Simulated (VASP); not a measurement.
# Ir in VASP: single point with PBE

Aim: the single point of Ir with PBE.

Everything below comes from runs of VASP 6.6.1. Logs are shortened: lines on timing, memory, paths and dates and some standing lists are left out, and cuts for length are marked.

### 1 The cell of the first run

The cell holds a slab with vacuum, 5 atoms: a = 2.709 Å, b = 2.709 Å, c = 15.662 Å, α = 90.00°, β = 90.00°, γ = 90.00°.

### 2 Single point, PBE

File INCAR:

```
SYSTEM = Ir
PREC = Accurate
ENCUT = 520
EDIFF = 1E-6
ISMEAR = -1
SIGMA = 0.05
LREAL = .False.
LASPH = .True.
NELM = 100
ALGO = Normal
ISIF = 2
LWAVE = .False.
LCHARG = .False.
GGA = PE
NBANDS = 30
```

File KPOINTS:

```
regular mesh
0
Gamma
  16 16 1
  0 0 0
```

File POSCAR:

```
Ir
1.0
    2.7090675001      0.0000000000      0.0000000000
    0.0000000000      2.7090675001      0.0000000000
    0.0000000000      0.0000000000     15.6624000000
Ir
5
Direct
    0.0000000000      0.0000000000      0.7408078155
    0.5000000000      0.5000000000      0.6223056490
    0.0000000000      0.0000000000      0.5000000000
    0.5000000000      0.5000000000      0.3776943510
    0.0000000000      0.0000000000      0.2591921845
```

Potentials or basis: VASP PAW PBE potentials, release 64 (Ir).

Started as:

```sh
$ cat potpaw_PBE.64/Ir/POTCAR > POTCAR
$ mpirun -np 1 vasp_std > vasp.out
```

OUTCAR:

```text
SYSTEM = Ir
   PREC = Accurate
   ENCUT = 520
   EDIFF = 1E-6
   ISMEAR = -1
   LREAL = .False.
   LASPH = .True.
   NELM = 100
   ISIF = 2
   GGA = PE

 ion  position               nearest neighbor table
   1  0.000  0.000  0.741-   2 2.67   2 2.67   2 2.67   2 2.67
   2  0.500  0.500  0.622-   1 2.67   1 2.67   1 2.67   1 2.67   3 2.71   3 2.71   3 2.71   3 2.71

   3  0.000  0.000  0.500-   2 2.71   4 2.71   2 2.71   4 2.71   2 2.71   4 2.71   2 2.71   4 2.71

   4  0.500  0.500  0.378-   5 2.67   5 2.67   5 2.67   5 2.67   3 2.71   3 2.71   3 2.71   3 2.71

   5  0.000  0.000  0.259-   4 2.67   4 2.67   4 2.67   4 2.67

  LATTYP: Found a simple tetragonal cell.
 ALAT       =     2.7090675001
 C/A-ratio  =     5.7814727759

  Lattice vectors:

 A1 = (   2.7090675001,   0.0000000000,   0.0000000000)
 A2 = (   0.0000000000,   2.7090675001,   0.0000000000)
 A3 = (   0.0000000000,   0.0000000000,  15.6624000000)

Analysis of symmetry for initial positions (statically):
=====================================================================
 Subroutine PRICEL returns:
 Original cell was already a primitive cell.

 Routine SETGRP: Setting up the symmetry group for a
 simple tetragonal supercell.

 Subroutine GETGRP returns: Found 16 space group operations
 (whereof 16 operations were pure point group operations)
 out of a pool of 16 trial point group operations.

The static configuration has the point symmetry D_4h.

Analysis of symmetry for dynamics (positions and initial velocities):
=====================================================================
 Subroutine PRICEL returns:
 Original cell was already a primitive cell.

 Routine SETGRP: Setting up the symmetry group for a
 simple tetragonal supercell.

 Subroutine GETGRP returns: Found 16 space group operations
 (whereof 16 operations were pure point group operations)
 out of a pool of 16 trial point group operations.

The dynamic configuration has the point symmetry D_4h.

 Subroutine INISYM returns: Found 16 space group operations
 (whereof 16 operations are pure point group operations),
 and found     1 'primitive' translations

----------------------------------------------------------------------------------------

                                     Primitive cell

  volume of cell :     114.9471

  direct lattice vectors                    reciprocal lattice vectors
     2.709067500  0.000000000  0.000000000     0.369130706  0.000000000  0.000000000
[... 88 lines left out ...]
   LSORBIT =      F    spin-orbit coupling
   LASPH  =      T    aspherical Exc in radial PAW
   ENCUT  =  520.0 eV  38.22 Ry    6.18 a.u.   5.04  5.04 29.12*2*pi/ulx,y,z
   NELM   =    100;   NELMIN=  2; NELMDL= -5     # of ELM steps
   EDIFF  = 0.1E-05   stopping-criterion for ELM
   LREAL  =      F    real-space projection
   EDIFFG = 0.1E-04   stopping-criterion for IOM
   NSW    =      0    number of steps for IOM
   IBRION =     -1    ionic relax: 0-MD 1-quasi-New 2-CG
   NFREE  =      0    steps in history (QN), initial steepest desc. (CG)
   ISIF   =      2    stress and relaxation
   ISYM   =      2    0-nonsym 1-usesym 2-fastsym
   POTIM  = 0.5000    time-step for ionic-motion
   TEBEG  =    0.0;   TEEND  =   0.0 temperature during run
   PSTRESS=    0.0 pullay stress
   NELECT =      45.0000    total number of electrons
   NUPDOWN=      -1.0000    fix difference up-down
   EMIN   =  10.00;   EMAX   =-10.00  energy-range for DOS
   EFERMI =   0.00;   METHOD = LEGACY
   ISMEAR =    -1;   SIGMA  =   0.05  broadening in eV -4-tet -1-fermi 0-gaus
   EFERMI_NEDOS =   21; number of points for ismear=-14 and -15
   IALGO  =     38    algorithm
   IMIX   =      4    mixing-type and parameters
     AMIX     =   0.40;   BMIX     =  1.00
     AMIX_MAG =   1.60;   BMIX_MAG =  1.00
  volume/ion in A,a.u.               =      22.99       155.14
  Fermi-wavevector in a.u.,A,eV,Ry     =   1.197603  2.263142 19.514209  1.434254
  Thomas-Fermi vector in A             =   2.333514
   LORBIT       =      0    0 simple, 1 ext, 2 COOP (PROOUT), +10 PAW based schemes
   GGA     = PE    functional components
   LHFCALC =     F    Hartree Fock is set to
   AEXX    =    0.0000 exact exchange contribution
   IVDW    =     0    specifies the selected vdW correction
   LEPSILON=     F    determine dielectric tensor
   LRPA    =     F    only Hartree local field effects (RPA)
 non-spin polarized calculation
  energy-cutoff  :      520.00
  volume of cell :      114.95
 maximum number of plane-waves:      3121
   NGX = 11   NGY = 11   NGZ = 59

 number of electron      44.9999994 magnetization

 Free energy of the ion-electron system (eV)
  ---------------------------------------------------
  ext. energy  EPLUGINS =         0.00000000
  ---------------------------------------------------
  free energy    TOTEN  =       -41.59073330 eV

  energy without entropy =      -41.54725680  energy(sigma->0) =      -41.56899505

 E-fermi :   4.2208     XC(G=0):  -9.7411

 val. band max:        4.2093434664   @ k =   0.2500   0.0000   0.0000
 cond. band min:       4.2312833786   @ k =   0.0625   0.0625   0.0000
 fundamental gap:      0.0219399123
 Fermi energy:         4.2208211186

 k-point     1 :       0.0000    0.0000    0.0000
  band No.  band energies     occupation
      1      -6.4824      2.00000
      2      -5.0778      2.00000
      3      -3.6942      2.00000
      4      -3.0476      2.00000
      5      -3.0063      2.00000
      6      -2.8112      2.00000
[... 781 lines left out ...]
     29       7.2636      0.00000
     30       7.3402      0.00000

 [... further k-points ...]
[... 5 lines left out ...]
  --------------------------------------------------------------------------------------
  -------------------------------------------------------------------------------------
  Total        0.9560956      0.9560956      3.0964623      0.0000000      0.0000000      0.0000000
  in kB       13.3264338     13.3264338     43.1596996      0.0000000      0.0000000      0.0000000
  external PRESSURE =      23.2708558 kB  Pullay stress =       0.0000000 kB

 VOLUME and BASIS-vectors are now :
 -----------------------------------------------------------------------------
  energy-cutoff  :      520.00
  volume of cell :      114.95
      direct lattice vectors                 reciprocal lattice vectors
     2.709067500  0.000000000  0.000000000     0.369130706  0.000000000  0.000000000
     0.000000000  2.709067500  0.000000000     0.000000000  0.369130706  0.000000000
     0.000000000  0.000000000 15.662400000     0.000000000  0.000000000  0.063847175

 POSITION                                       TOTAL-FORCE (eV/Angst)
 -----------------------------------------------------------------------------------
      0.00000      0.00000     11.60283        -0.000000      0.000000      0.050174
      1.35453      1.35453      9.74680         0.000000      0.000000      0.715413
      0.00000      0.00000      7.83120         0.000000      0.000000      0.000000
      1.35453      1.35453      5.91560        -0.000000     -0.000000     -0.715413
      0.00000      0.00000      4.05957        -0.000000      0.000000     -0.050174
 -----------------------------------------------------------------------------------
    total drift:                               -0.000000      0.000000     -0.000000

  FREE ENERGIE OF THE ION-ELECTRON SYSTEM (eV)
  ---------------------------------------------------
  free  energy   TOTEN  =       -41.5907332951 eV

  energy  without entropy=      -41.5472568013  energy(sigma->0) =      -41.56899505
```

OSZICAR:

```text
N       E                     dE             d eps       ncg     rms          rms(c)
DAV:   1     0.475190267410E+03    0.47519E+03   -0.19426E+04  2700   0.139E+03
DAV:   2    -0.912056456075E+01   -0.48431E+03   -0.45058E+03  2724   0.426E+02
DAV:   3    -0.430048757796E+02   -0.33884E+02   -0.30174E+02  3484   0.113E+02
DAV:   4    -0.443170845246E+02   -0.13122E+01   -0.12977E+01  2998   0.256E+01
DAV:   5    -0.443527964050E+02   -0.35712E-01   -0.35661E-01  3592   0.318E+00    0.314E+01
DAV:   6    -0.431990508396E+02    0.11537E+01   -0.82764E+00  3610   0.284E+01    0.201E+01
DAV:   7    -0.556441432767E+02   -0.12445E+02   -0.50112E+01  4448   0.823E+01    0.282E+01
DAV:   8    -0.440554717270E+02    0.11589E+02   -0.16603E+01  4506   0.416E+01    0.118E+01
DAV:   9    -0.420757473678E+02    0.19797E+01   -0.82786E+00  4080   0.329E+01    0.625E+00
DAV:  10    -0.415882704702E+02    0.48748E+00   -0.14699E+00  3968   0.140E+01    0.188E+00
DAV:  11    -0.416104639887E+02   -0.22194E-01   -0.16627E-01  3382   0.447E+00    0.156E+00
DAV:  12    -0.415932369284E+02    0.17227E-01   -0.19925E-02  3998   0.186E+00    0.503E-01
DAV:  13    -0.415909461744E+02    0.22908E-02   -0.10497E-02  4210   0.102E+00    0.229E-01
DAV:  14    -0.415907690350E+02    0.17714E-03   -0.18113E-03  3508   0.490E-01    0.564E-02
DAV:  15    -0.415907842724E+02   -0.15237E-04   -0.13372E-04  4090   0.103E-01    0.667E-02
DAV:  16    -0.415907424107E+02    0.41862E-04   -0.54639E-05  3938   0.951E-02    0.191E-02
DAV:  17    -0.415907333255E+02    0.90851E-05   -0.25871E-05  4084   0.465E-02    0.113E-02
DAV:  18    -0.415907332951E+02    0.30464E-07   -0.24244E-06  2032   0.159E-02
   1 F= -.41590733E+02 E0= -.41568995E+02  d E =-.434765E-01
```

It took 2.2 min on 1 thread of AMD EPYC 9R45 (Zen 5), shared host; peak memory 0.24 GiB.

What came out:

```yaml
Free_energy: -41.5907 eV
Largest_force: 0.715 eV/Å
```

Forces on the atoms (eV/Å):
```
Ir   0.000  0.000  0.050
Ir   0.000  0.000  0.715
Ir   0.000  0.000  0.000
Ir   0.000  0.000 -0.715
Ir   0.000  0.000 -0.050
```

Levels at points of the mesh, in eV from the Fermi level:
```
           k point  band 20  band 21  band 22  band 23  band 24  band 25
(0.00, 0.00, 0.00)    -1.28    -1.10    -0.65     0.15     0.28     0.28
(0.50, 0.00, 0.00)    -0.86    -0.10     0.16     0.35     0.45     0.72
(0.50, 0.50, 0.00)     0.70     1.40     1.40     1.52     2.19     2.19
```

Caveat: spin-orbit coupling is left out, which moves the levels of the heavy elements.
